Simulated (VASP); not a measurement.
Level of theory: PBE GGA, VASP's PBE PAW potentials (set 64) (plane waves; VASP).

A VASP calculation is set up with these files.

### KPOINTS
```
Automatic mesh
0
Gamma
10 10 6
0 0 0
```

INCAR:
```
! general
SYSTEM  = Gd
PREC    = Accurate
ENCUT   = 480
LREAL   = .FALSE.
LASPH   = .TRUE.

! electronic loop
EDIFF   = 1E-7
NELM    = 100
ALGO    = Normal
LMAXMIX = 6

! smearing
ISMEAR  = 1
SIGMA   = 0.1

! functional
GGA     = PE

! ions
IBRION  = 2
NSW     = 40
ISIF    = 3
EDIFFG  = -0.01
PSTRESS = 300

! output
LWAVE   = .FALSE.
LCHARG  = .FALSE.
```

POSCAR:
```
Gd
1
    1.8273845552    -3.1651226744    -0.0000000000
    1.8273845552     3.1651226744     0.0000000000
    0.0000000000    -0.0000000000     5.7100685706
Gd
2
Direct
  0.3333330000   0.6666670000   0.2500000000
  0.6666670000   0.3333330000   0.7500000000
```

POTCAR, in this order: Gd_3 (PBE.64 set). Program: vasp_std.

The resulting files:

OSZICAR:
```
...
DAV:   9    -0.797436193034E+01    0.32951E-05   -0.15209E-05  1956   0.273E-02    0.138E-02
DAV:  10    -0.797436238867E+01   -0.45834E-06   -0.30515E-07  1578   0.434E-03    0.422E-03
DAV:  11    -0.797436249251E+01   -0.10384E-06   -0.16450E-08   808   0.103E-03    0.121E-04
DAV:  12    -0.797436247419E+01    0.18322E-07   -0.28333E-09   793   0.391E-04
   3 F= 0.60424958E+00 E0= 0.60487210E+00  d E =-.259940E+01
       N       E                     dE             d eps       ncg     rms          rms(c)
DAV:   1    -0.781467300051E+01    0.15969E+00   -0.10645E+00  1456   0.869E+00    0.140E+00
DAV:   2    -0.777743295963E+01    0.37240E-01   -0.81030E-02  1536   0.246E+00    0.684E-01
DAV:   3    -0.776137636842E+01    0.16057E-01   -0.42858E-02  1466   0.173E+00    0.225E-01
DAV:   4    -0.776160009081E+01   -0.22372E-03   -0.20317E-03  1799   0.361E-01    0.176E-01
DAV:   5    -0.776168214453E+01   -0.82054E-04   -0.26926E-04  1715   0.112E-01    0.223E-02
DAV:   6    -0.776168378431E+01   -0.16398E-05   -0.39048E-05  1674   0.472E-02    0.209E-02
DAV:   7    -0.776168155014E+01    0.22342E-05   -0.30700E-06  1832   0.152E-02    0.174E-03
DAV:   8    -0.776168157627E+01   -0.26131E-07   -0.69869E-08   806   0.213E-03
   4 F= 0.56885663E+00 E0= 0.56913981E+00  d E =-.263479E+01
       N       E                     dE             d eps       ncg     rms          rms(c)
DAV:   1    -0.761481388283E+01    0.14687E+00   -0.62922E-01  1456   0.672E+00    0.112E+00
DAV:   2    -0.759283792760E+01    0.21976E-01   -0.47755E-02  1536   0.190E+00    0.540E-01
DAV:   3    -0.758333909741E+01    0.94988E-02   -0.24975E-02  1461   0.133E+00    0.169E-01
DAV:   4    -0.758347527006E+01   -0.13617E-03   -0.12028E-03  1819   0.278E-01    0.132E-01
DAV:   5    -0.758353094703E+01   -0.55677E-04   -0.15185E-04  1705   0.846E-02    0.175E-02
DAV:   6    -0.758353297563E+01   -0.20286E-05   -0.24852E-05  1721   0.380E-02    0.151E-02
DAV:   7    -0.758353155305E+01    0.14226E-05   -0.16693E-06  1907   0.110E-02    0.119E-03
DAV:   8    -0.758353158500E+01   -0.31954E-07   -0.30928E-08   733   0.141E-03
   5 F= 0.56061271E+00 E0= 0.56082565E+00  d E =-.264304E+01
       N       E                     dE             d eps       ncg     rms          rms(c)
DAV:   1    -0.766039696337E+01   -0.76865E-01   -0.98762E-02  1456   0.267E+00    0.440E-01
DAV:   2    -0.765697954152E+01    0.34174E-02   -0.73329E-03  1536   0.745E-01    0.212E-01
DAV:   3    -0.765550053972E+01    0.14790E-02   -0.37831E-03  1471   0.516E-01    0.666E-02
DAV:   4    -0.765551628314E+01   -0.15743E-04   -0.18922E-04  1824   0.111E-01    0.519E-02
DAV:   5    -0.765551438174E+01    0.19014E-05   -0.23236E-05  1716   0.332E-02    0.701E-03
DAV:   6    -0.765551334057E+01    0.10412E-05   -0.42475E-06  1698   0.156E-02    0.582E-03
DAV:   7    -0.765551375273E+01   -0.41216E-06   -0.25911E-07  1354   0.432E-03    0.443E-04
DAV:   8    -0.765551374647E+01    0.62626E-08   -0.96718E-09   728   0.748E-04
   6 F= 0.56187189E+00 E0= 0.56210139E+00  d E =-.264178E+01
       N       E                     dE             d eps       ncg     rms          rms(c)
DAV:   1    -0.769008259312E+01   -0.34569E-01   -0.20791E+00  1486   0.107E+01    0.903E-01
DAV:   2    -0.766323909953E+01    0.26843E-01   -0.39880E-02  1711   0.166E+00    0.660E-01
DAV:   3    -0.765300684185E+01    0.10232E-01   -0.11622E-02  1803   0.834E-01    0.462E-01
DAV:   4    -0.765258097698E+01    0.42586E-03   -0.19501E-03  2067   0.336E-01    0.186E-01
DAV:   5    -0.765258087119E+01    0.10579E-06   -0.65459E-05  1994   0.621E-02    0.255E-02
DAV:   6    -0.765257994208E+01    0.92911E-06   -0.42070E-06  1794   0.161E-02    0.124E-02
DAV:   7    -0.765257988741E+01    0.54666E-07   -0.27962E-07  1500   0.480E-03
   7 F= 0.54175451E+00 E0= 0.54222434E+00  d E =-.201174E-01
       N       E                     dE             d eps       ncg     rms          rms(c)
DAV:   1    -0.769338885540E+01   -0.40809E-01   -0.31121E+00  1486   0.130E+01    0.113E+00
DAV:   2    -0.764957944867E+01    0.43809E-01   -0.60644E-02  1701   0.206E+00    0.919E-01
DAV:   3    -0.763250543085E+01    0.17074E-01   -0.20490E-02  1821   0.109E+00    0.566E-01
DAV:   4    -0.763192144895E+01    0.58398E-03   -0.31508E-03  2039   0.425E-01    0.233E-01
DAV:   5    -0.763192953763E+01   -0.80887E-05   -0.93824E-05  1977   0.750E-02    0.410E-02
DAV:   6    -0.763192749709E+01    0.20405E-05   -0.63567E-06  1786   0.198E-02    0.153E-02
DAV:   7    -0.763192745726E+01    0.39832E-07   -0.45368E-07  1616   0.595E-03
   8 F= 0.52840801E+00 E0= 0.52852548E+00  d E =-.334639E-01
       N       E                     dE             d eps       ncg     rms          rms(c)
DAV:   1    -0.762761076470E+01    0.43167E-02   -0.69964E-02  1481   0.195E+00    0.171E-01
DAV:   2    -0.762665294806E+01    0.95782E-03   -0.13254E-03  1676   0.308E-01    0.108E-01
DAV:   3    -0.762626609324E+01    0.38685E-03   -0.48413E-04  1818   0.170E-01    0.654E-02
DAV:   4    -0.762625726855E+01    0.88247E-05   -0.68677E-05  2066   0.626E-02    0.325E-02
DAV:   5    -0.762625767698E+01   -0.40843E-06   -0.19513E-06  1963   0.108E-02    0.828E-03
DAV:   6    -0.762625754140E+01    0.13558E-06   -0.16775E-07  1205   0.341E-03    0.247E-03
DAV:   7    -0.762625755130E+01   -0.99035E-08   -0.13713E-08   763   0.106E-03
   9 F= 0.52844835E+00 E0= 0.52863707E+00  d E =-.334235E-01
       N       E                     dE             d eps       ncg     rms          rms(c)
DAV:   1    -0.763036847844E+01   -0.41109E-02   -0.26351E-02  1481   0.120E+00    0.105E-01
DAV:   2    -0.763000931397E+01    0.35916E-03   -0.49522E-04  1686   0.189E-01    0.664E-02
DAV:   3    -0.762986351708E+01    0.14580E-03   -0.18352E-04  1818   0.105E-01    0.400E-02
DAV:   4    -0.762986021147E+01    0.33056E-05   -0.25826E-05  2071   0.384E-02    0.200E-02
DAV:   5    -0.762986001902E+01    0.19245E-06   -0.73188E-07  1978   0.660E-03    0.477E-03
DAV:   6    -0.762986005302E+01   -0.34004E-07   -0.62918E-08   798   0.213E-03
  10 F= 0.52831815E+00 E0= 0.52845974E+00  d E =-.335537E-01
       N       E                     dE             d eps       ncg     rms          rms(c)
DAV:   1    -0.750268587359E+01    0.12717E+00   -0.40011E-01  1456   0.538E+00    0.867E-01
DAV:   2    -0.748869963409E+01    0.13986E-01   -0.30417E-02  1501   0.152E+00    0.431E-01
DAV:   3    -0.748259700351E+01    0.61026E-02   -0.16263E-02  1466   0.108E+00    0.142E-01
DAV:   4    -0.748268977815E+01   -0.92775E-04   -0.77945E-04  1811   0.222E-01    0.109E-01
DAV:   5    -0.748273143561E+01   -0.41657E-04   -0.99436E-05  1693   0.691E-02    0.145E-02
DAV:   6    -0.748273290138E+01   -0.14658E-05   -0.17757E-05  1676   0.326E-02    0.131E-02
DAV:   7    -0.748273142665E+01    0.14747E-05   -0.15509E-06  1825   0.109E-02    0.122E-03
DAV:   8    -0.748273149235E+01   -0.65699E-07   -0.38845E-08   743   0.165E-03
  11 F= 0.52949998E+00 E0= 0.52964107E+00  d E =0.118184E-02
       N       E                     dE             d eps       ncg     rms          rms(c)
DAV:   1    -0.758111911572E+01   -0.98388E-01   -0.15012E-01  1456   0.330E+00    0.532E-01
DAV:   2    -0.757591088463E+01    0.52082E-02   -0.11189E-02  1501   0.921E-01    0.262E-01
DAV:   3    -0.757363454257E+01    0.22763E-02   -0.58813E-03  1471   0.647E-01    0.851E-02
DAV:   4    -0.757366186092E+01   -0.27318E-04   -0.29119E-04  1816   0.136E-01    0.657E-02
DAV:   5    -0.757366187053E+01   -0.96081E-08   -0.35240E-05  1698   0.412E-02    0.907E-03
DAV:   6    -0.757366020184E+01    0.16687E-05   -0.68840E-06  1696   0.201E-02    0.757E-03
DAV:   7    -0.757366080972E+01   -0.60788E-06   -0.50642E-07  1610   0.607E-03    0.596E-04
DAV:   8    -0.757366078477E+01    0.24951E-07   -0.12201E-08   738   0.902E-04
  12 F= 0.52751916E+00 E0= 0.52766147E+00  d E =-.798990E-03
```

### OUTCAR
```
------------------------ aborting loop because EDIFF is reached ----------------------------------------
  FORCE on cell =-STRESS in cart. coord.  units (eV):
  Direction    XX          YY          ZZ          XY          YZ          ZX
  --------------------------------------------------------------------------------------
  Total        8.0990364      8.0990341      8.1017285     -0.0000000      0.0000000      0.0000000
  in kB      299.9206222    299.9205372    300.0203141     -0.0000000      0.0000000      0.0000000
  external PRESSURE =      -0.0461755 kB  Pullay stress =     300.0000000 kB
  volume of cell :       43.27
      direct lattice vectors                 reciprocal lattice vectors
     1.552933029 -2.689758526  0.000000000     0.321971386 -0.185890293  0.000000000
     1.552933029  2.689758526 -0.000000000     0.321971386  0.185890293  0.000000000
    -0.000000000  0.000000000  5.178948482    -0.000000000  0.000000000  0.193089389
 POSITION                                       TOTAL-FORCE (eV/Angst)
 -----------------------------------------------------------------------------------
      1.55293      0.89659      1.29474         0.000000     -0.000000      0.000000
      1.55293     -0.89659      3.88421        -0.000000      0.000000      0.000000
 -----------------------------------------------------------------------------------
    total drift:                                0.000001      0.000072     -0.000009
  FREE ENERGIE OF THE ION-ELECTRON SYSTEM (eV)
  ---------------------------------------------------
  free  energy   TOTEN  =        -7.5736607848 eV

  energy  without entropy=       -7.5732338288  energy(sigma->0) =       -7.57351847
  enthalpy is  TOTEN    =         0.5275191553 eV   P V=        8.1011799401

 reached required accuracy - stopping structural energy minimisation
```
(Selected blocks of OUTCAR.)

### CONTCAR
```
Gd
   1.00000000000000
     1.5529330291029013   -2.6897585261219605    0.0000000000000000
     1.5529330291029013    2.6897585261219605   -0.0000000000000000
    -0.0000000000000000    0.0000000000000000    5.1789484816054703
  Gd
     2
Direct
     0.3333330000000032    0.6666669999999968    0.2500000000000000
     0.6666669999999968    0.3333330000000032    0.7500000000000000
```

### OUTCAR
```
 val. band max:        5.7336186164   @ k =   0.1000   0.1000   0.3333

 cond. band min:       5.7602473884   @ k =   0.2000   0.1000   0.5000


 Fermi energy:         5.7439188216

 k-point     1 :       0.0000    0.0000    0.0000
  band No.  band energies     occupation
      1     -16.9210      2.00000
      2     -14.6568      2.00000
      3     -14.6568      2.00000
      4     -14.4293      2.00000
      5     -14.3693      2.00000
      6     -14.3693      2.00000
      7       0.8415      2.00000
      8       2.9319      2.00000
      9       7.4086     -0.00000
     10       7.7519      0.00000
     11       7.7519      0.00000
     12       8.7043      0.00000
     13       8.7043      0.00000

 k-point     2 :       0.1000   -0.0000    0.0000
  band No.  band energies     occupation
      1     -16.8437      2.00000
      2     -14.8860      2.00000
      3     -14.7230      2.00000
      4     -14.6058      2.00000
      5     -14.4537      2.00000
      6     -14.3990      2.00000
      7       1.2754      2.00000
      8       3.3539      2.00000
      9       6.8488     -0.00000
     10       8.0468      0.00000
     11       8.1500      0.00000
     12       8.3329      0.00000
     13       8.3430      0.00000

 k-point     3 :       0.2000   -0.0000    0.0000
  band No.  band energies     occupation
      1     -16.6247      2.00000
      2     -15.4615      2.00000
      3     -15.1692      2.00000
      4     -14.8841      2.00000
      5     -14.5326      2.00000
      6     -14.4839      2.00000
      7       2.3282      2.00000
      8       4.1103      2.00000
      9       6.2397     -0.00000
     10       6.5310     -0.00000
     11       7.4661     -0.00000
     12       8.8934      0.00000
     13       8.9274      0.00000

 k-point     4 :       0.3000   -0.0000    0.0000
  band No.  band energies     occupation
      1     -16.3052      2.00000
      2     -16.1251      2.00000
      3     -15.7853      2.00000
...
```

The 4f electrons are frozen in the core of the lanthanide potential, so 4f levels and their magnetism are missing, and the run isn't spin-polarised. Gd is a metal: the printed band edges are only the mesh's levels next to the Fermi energy, not a gap. Energy and stress use the plane-wave basis of the starting cell.

The crystal is elemental Gd in the hcp structure. This run relaxes it under an external pressure of 30 GPa, where real Gd has left hcp for other close-packed stackings, so the cell is hypothetical. Symmetry was kept, so distortions that lower it aren't found.
